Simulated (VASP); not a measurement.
Given:

```
CaF2
1.0
    0.00000     2.75840     2.75840
    2.75840     0.00000     2.75840
    2.75840     2.75840     0.00000
Ca F
1 2
Direct
  0.00000   0.00000   0.00000
  0.25000   0.25000   0.25000
  0.72281   0.77719   0.72281
```

Calculation: PBE GGA, VASP's PBE PAW potentials (set 64) (plane waves; VASP). Settings: 600 eV cut-off, 8×8×8 Γ-centred mesh, Gaussian smearing of 0.050 eV, potentials Ca_sv F.

### Question
Give the force on each atom (eV/Å).

### Answer

```tsv
atom	Fx	Fy	Fz
Ca1	0.000	-0.292	0.000
F2	0.000	-0.359	0.000
F3	0.000	0.651	0.000
```

### Question
Give the stress tensor in GPa (positive for a compressed cell).

### Answer

```
 0.26   0.00  -1.25
 0.00   0.73   0.00
-1.25   0.00   0.26
```
The pressure is its mean diagonal, 0.41 GPa.

The compound is CaF2 in the fluorite structure. This cell was strained or had an atom moved on purpose.
